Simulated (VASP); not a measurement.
Given:

```
CELL_PARAMETERS angstrom
      3.71050     0.00000     0.00000
      0.00000     4.87398     0.00000
      0.00000     0.00000     7.03330
ATOMIC_POSITIONS crystal
  Co 0.25000 0.53637 0.78239
  Co 0.25000 0.03637 0.71761
  Co 0.75000 0.46363 0.21761
  Co 0.75000 0.96363 0.28239
  Co 0.25000 0.17381 0.06489
  Co 0.25000 0.67381 0.43511
  Co 0.75000 0.82619 0.93511
  Co 0.75000 0.32619 0.56489
  Si 0.25000 0.70298 0.10559
  Si 0.25000 0.20298 0.39441
  Si 0.75000 0.29702 0.89441
  Si 0.75000 0.79702 0.60559
```
The run started spin-polarised.

Level of theory: PBE GGA, VASP's PBE PAW potentials (set 64) (plane waves; VASP). Run with 400 eV cut-off, 9×7×5 Γ-centred mesh, tetrahedra with Blöchl corrections, potentials Co Si.

The cores are frozen, which limits the accuracy of field gradients.

Problem. Give the principal components of the electric field gradient (V/Å²) and the asymmetry η at each nucleus.

Solution. 
```
atom    Vxx    Vyy   Vzz     η
----  -----  -----  ----  ----
Co1   -10.1   -0.7  10.8  0.87
Co2   -10.1   -0.7  10.8  0.87
Co3   -10.1   -0.7  10.8  0.87
Co4   -10.1   -0.7  10.8  0.87
Co5   -10.5   -6.9  17.4  0.20
Co6   -10.5   -6.9  17.4  0.20
Co7   -10.5   -6.9  17.4  0.20
Co8   -10.5   -6.9  17.4  0.20
Si9   -18.0  -12.9  30.9  0.17
Si10  -18.0  -12.9  30.9  0.17
Si11  -18.0  -12.9  30.9  0.17
Si12  -18.0  -12.9  30.9  0.17
```

The compound is Co2Si in the sg62 structure. It was relaxed first.
